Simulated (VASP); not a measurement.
Method: vdW-DF2, VASP's PBE PAW potentials (set 64) (plane waves; VASP).

Input for VASP

**KPOINTS**
```
Automatic mesh
0
Gamma
17 17 7
0 0 0
```

POSCAR:
```
Zn
1
    1.3455465523    -2.3305554221    -0.0000000000
    1.3455465523     2.3305554221     0.0000000000
    0.0000000000    -0.0000000000     6.2184050359
Zn
2
Direct
  0.3333330000   0.6666670000   0.2500000000
  0.6666670000   0.3333330000   0.7500000000
```

### INCAR
```
! general
SYSTEM   = Zn
PREC     = Accurate
ENCUT    = 520
LREAL    = F
LASPH    = T

! electronic loop
EDIFF    = 1E-7
NELM     = 100
ALGO     = Normal
LMAXMIX  = 4

! smearing
ISMEAR   = -5

! functional
GGA      = ML
LUSE_VDW = T
AGGAC    = 0.0
ZAB_VDW  = -1.8867

! ions
ISIF     = 2

! output
LWAVE    = F
LCHARG   = T
LORBIT   = 11
NEDOS    = 601
```

POTCAR, in this order: Zn (PBE.64 set). Program: vasp_std.

Output

**OSZICAR**
```
       N       E                     dE             d eps       ncg     rms          rms(c)
DAV:   1     0.107930433862E+03    0.10793E+03   -0.12861E+04  4240   0.218E+03
DAV:   2     0.820972431452E+01   -0.99721E+02   -0.98770E+02  4448   0.303E+02
DAV:   3     0.461943908362E+01   -0.35903E+01   -0.35870E+01  5008   0.689E+01
DAV:   4     0.460538477370E+01   -0.14054E-01   -0.14069E-01  5072   0.472E+00
DAV:   5     0.460536118736E+01   -0.23586E-04   -0.23635E-04  4960   0.154E-01    0.265E+00
DAV:   6     0.473928663778E+01    0.13393E+00   -0.70644E-01  4344   0.169E+01    0.176E+00
DAV:   7     0.474582311213E+01    0.65365E-02   -0.26642E-02  4720   0.257E+00    0.928E-01
DAV:   8     0.474728459157E+01    0.14615E-02   -0.81306E-03  4632   0.109E+00    0.631E-02
DAV:   9     0.474698666403E+01   -0.29793E-03   -0.10982E-03  5008   0.403E-01    0.367E-02
DAV:  10     0.474698976530E+01    0.31013E-05   -0.18478E-04  4544   0.152E-01    0.903E-03
DAV:  11     0.474698673467E+01   -0.30306E-05   -0.25433E-06  5320   0.209E-02    0.464E-03
DAV:  12     0.474698731748E+01    0.58281E-06   -0.39478E-06  4432   0.213E-02    0.407E-04
DAV:  13     0.474698761178E+01    0.29430E-06   -0.10763E-07  4032   0.315E-03    0.280E-04
DAV:  14     0.474698814172E+01    0.52994E-06   -0.17890E-08  2352   0.151E-03    0.137E-04
DAV:  15     0.474698806464E+01   -0.77074E-07   -0.37420E-09  2288   0.926E-04
   1 F= 0.47469881E+01 E0= 0.47469881E+01  d E =0.000000E+00
```

File OUTCAR:
```
------------------------ aborting loop because EDIFF is reached ----------------------------------------
  FORCE on cell =-STRESS in cart. coord.  units (eV):
  Direction    XX          YY          ZZ          XY          YZ          ZX
  --------------------------------------------------------------------------------------
  Total        0.0101538      0.0101538     -0.0616655      0.0000000     -0.0000000      0.0000000
  in kB        0.4171317      0.4171319     -2.5332962      0.0000000     -0.0000000      0.0000000
  external PRESSURE =      -0.5663442 kB  Pullay stress =       0.0000000 kB
  volume of cell :       39.00
      direct lattice vectors                 reciprocal lattice vectors
     1.345546552 -2.330555422  0.000000000     0.371596211 -0.214541133  0.000000000
     1.345546552  2.330555422  0.000000000     0.371596211  0.214541133  0.000000000
     0.000000000  0.000000000  6.218405036     0.000000000  0.000000000  0.160812941
 POSITION                                       TOTAL-FORCE (eV/Angst)
 -----------------------------------------------------------------------------------
      1.34555      0.77685      1.55460         0.000000      0.000000      0.000000
      1.34555     -0.77685      4.66380        -0.000000     -0.000000      0.000000
 -----------------------------------------------------------------------------------
    total drift:                               -0.000000      0.000096      0.000002
  FREE ENERGIE OF THE ION-ELECTRON SYSTEM (eV)
  ---------------------------------------------------
  free  energy   TOTEN  =         4.7469880646 eV

  energy  without entropy=        4.7469880646  energy(sigma->0) =        4.74698806

 total charge

# of ion       s       p       d       tot
------------------------------------------
    1        0.660   0.352   9.733  10.745
    2        0.660   0.352   9.733  10.745
--------------------------------------------------
tot          1.320   0.704  19.466  21.491
```
(Selected blocks of OUTCAR.)

### OUTCAR
```
 val. band max:        1.6335676673   @ k =   0.4118   0.1765   0.4286

 cond. band min:       1.4485015494   @ k =   0.1765   0.1176   0.1429


 Fermi energy:         1.5086354216

 k-point     1 :       0.0000    0.0000    0.0000
  band No.  band energies     occupation
      1      -7.2941      2.00000
      2      -6.7653      2.00000
      3      -6.0761      2.00000
      4      -5.9430      2.00000
      5      -5.9429      2.00000
      6      -5.9352      2.00000
      7      -5.9352      2.00000
      8      -5.5470      2.00000
      9      -5.5470      2.00000
     10      -5.5119      2.00000
     11      -5.5119      2.00000
     12      -3.6530      2.00000
     13      -1.1879      2.00000
     14       7.6936      0.00000
     15      12.0535      0.00000
     16      19.5205      0.00000

 k-point     2 :       0.0588   -0.0000    0.0000
  band No.  band energies     occupation
      1      -7.1970      2.00000
      2      -6.7143      2.00000
      3      -6.0594      2.00000
      4      -5.9540      2.00000
      5      -5.9459      2.00000
      6      -5.9208      2.00000
      7      -5.9132      2.00000
      8      -5.5682      2.00000
      9      -5.5520      2.00000
     10      -5.5458      2.00000
     11      -5.5143      2.00000
     12      -3.6000      2.00000
     13      -1.0591      2.00000
     14       7.8059      0.00000
     15      12.1151      0.00000
     16      17.9417      0.00000

 k-point     3 :       0.1176    0.0000    0.0000
  band No.  band energies     occupation
      1      -6.9199      2.00000
      2      -6.5792      2.00000
      3      -6.0147      2.00000
      4      -5.9773      2.00000
      5      -5.9608      2.00000
      6      -5.8569      2.00000
      7      -5.8497      2.00000
      8      -5.6484      2.00000
      9      -5.6149      2.00000
     10      -5.5662      2.00000
     11      -5.5217      2.00000
     12      -3.4286      2.00000
     13      -0.6854      2.00000
...
```

For a metal the tetrahedron method with Blöchl corrections gives inexact stress and forces.

The compound is Zn in the hcp structure. It was relaxed first with vdW-DF2, which changed the volume by +29 %, nearly all of it by stretching c from 4.95 to 6.22 Å. This is a failure of the functional: the layers of real zinc lie much closer together, so the energy and bands above are those of an overstretched crystal.
